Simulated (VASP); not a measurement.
All values below come from r2SCAN meta-GGA, VASP's PBE PAW potentials (set 64) (plane waves; VASP).

Gaps are without spin-orbit coupling.

| Property | Value |
|---|---|
| volume per atom | 6.87 Å^3/atom |
| band gap (over mesh and band path) | 8.54 eV |
| smallest direct gap (over mesh and band path) | 8.54 eV |

Q: Which relaxed crystal gives these values?
A) CsBr, Pm-3m (221)
B) Li3N, P6/mmm (191)
C) BeO, P6_3mc (186)
D) AgI, P6_3mc (186)

A: C, BeO, P6_3mc (186)
